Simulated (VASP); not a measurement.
These are LDA (Ceperley-Alder, Perdew-Zunger), VASP's LDA PAW potentials (set 64) (plane waves; VASP 6.6.1) values and carry that method's errors.

VASP input:

### KPOINTS
```
Automatic mesh
0
Gamma
14 14 14
0 0 0
```

INCAR:
```
SYSTEM  =  Al
LASPH  =  .TRUE.   ! aspherical one-centre terms
LWAVE  =  .FALSE.
NELM  =  100
LCHARG  =  .FALSE.
EDIFF  =  1E-8   ! SCF stop (eV)
ALGO  =  Normal
EDIFFG  =  -0.001   ! ionic stop
IBRION  =  1
SIGMA  =  0.1   ! width (eV)
NSW  =  30   ! most ionic steps
LREAL  =  .FALSE.
PREC  =  Accurate
ENCUT  =  400   ! plane-wave cut-off (eV)
ISIF  =  2
ISMEAR  =  1
```

File POSCAR:
```
Al
1
    0.0000000000     2.0033224434     2.0033224434
    2.0033224434     0.0000000000     2.0033224434
    2.0033224434     2.0033224434     0.0000000000
Al
1
Direct
  0.0000000000   0.0000000000   0.0000000000
```

POTCAR, in this order: Al (LDA.64 set). Program: vasp_std.

The resulting files:

OUTCAR:
```
 ion  position               nearest neighbor table
   1  0.000  0.000  0.000-
  LATTYP: Found a face centered cubic cell.
 ALAT       =     4.0066448868
 Subroutine PRICEL returns:
 Original cell was already a primitive cell.
 Subroutine GETGRP returns: Found 48 space group operations
The static configuration has the point symmetry O_h .
The dynamic configuration has the point symmetry O_h .
 Subroutine INISYM returns: Found 48 space group operations
 Subroutine IBZKPT returns following result:
 Found    104 irreducible k-points:

 Following reciprocal coordinates:
            Coordinates               Weight
  0.000000  0.000000  0.000000      1.000000
  0.071429  0.000000  0.000000      8.000000
  0.142857  0.000000  0.000000      8.000000
  0.214286  0.000000  0.000000      8.000000
  0.285714  0.000000  0.000000      8.000000
  0.357143  0.000000  0.000000      8.000000
  0.428571  0.000000  0.000000      8.000000
  0.500000  0.000000  0.000000      4.000000
  0.071429  0.071429  0.000000      6.000000
  0.142857  0.071429  0.000000     24.000000
...
```

OSZICAR:
```
       N       E                     dE             d eps       ncg     rms          rms(c)
DAV:   1    -0.257996813457E+01   -0.25800E+01   -0.73112E+02  1220   0.251E+02
DAV:   2    -0.420223197214E+01   -0.16223E+01   -0.14599E+01  1470   0.269E+01
DAV:   3    -0.421252798905E+01   -0.10296E-01   -0.10259E-01  1320   0.236E+00
DAV:   4    -0.421255205585E+01   -0.24067E-04   -0.24068E-04  1450   0.121E-01
DAV:   5    -0.421255214725E+01   -0.91397E-07   -0.90433E-07  1310   0.508E-03    0.141E+00
DAV:   6    -0.419441078326E+01    0.18141E-01   -0.25584E-03  1260   0.319E-01    0.795E-01
DAV:   7    -0.418268166659E+01    0.11729E-01   -0.64043E-03  1215   0.496E-01    0.166E-01
DAV:   8    -0.418265827096E+01    0.23396E-04   -0.31717E-05  1390   0.567E-02    0.129E-02
DAV:   9    -0.418265810115E+01    0.16980E-06   -0.20028E-07  1360   0.312E-03    0.121E-03
DAV:  10    -0.418265808969E+01    0.11464E-07   -0.31709E-09  1305   0.524E-04    0.402E-04
DAV:  11    -0.418265809123E+01   -0.15390E-08   -0.17691E-10   790   0.128E-04
   1 F= -.41826581E+01 E0= -.41827820E+01  d E =-.418266E+01
```

OUTCAR:
```
------------------------ aborting loop because EDIFF is reached ----------------------------------------
  FORCE on cell =-STRESS in cart. coord.  units (eV):
  Direction    XX          YY          ZZ          XY          YZ          ZX
  --------------------------------------------------------------------------------------
  Total       -0.1615858     -0.1615858     -0.1615858      0.0000000      0.0000000     -0.0000000
  in kB      -16.1001999    -16.1001999    -16.1001999      0.0000000      0.0000000     -0.0000000
  external PRESSURE =     -16.1001999 kB  Pullay stress =       0.0000000 kB
  volume of cell :       16.08
      direct lattice vectors                 reciprocal lattice vectors
     0.000000000  2.003322443  2.003322443    -0.249585383  0.249585383  0.249585383
     2.003322443  0.000000000  2.003322443     0.249585383 -0.249585383  0.249585383
     2.003322443  2.003322443  0.000000000     0.249585383  0.249585383 -0.249585383
 POSITION                                       TOTAL-FORCE (eV/Angst)
 -----------------------------------------------------------------------------------
      0.00000      0.00000      0.00000         0.000000      0.000000      0.000000
 -----------------------------------------------------------------------------------
    total drift:                               -0.000000      0.000000      0.000000
  FREE ENERGIE OF THE ION-ELECTRON SYSTEM (eV)
  ---------------------------------------------------
  free  energy   TOTEN  =        -4.1826580912 eV

  energy  without entropy=       -4.1830298017  energy(sigma->0) =       -4.18278199

 reached required accuracy - stopping structural energy minimisation
```
(Selected blocks of OUTCAR.)

The compound is Al in the fcc structure. This cell is one point of a volume scan, at 1.02 of the reference volume. The start is the result of an earlier pass.
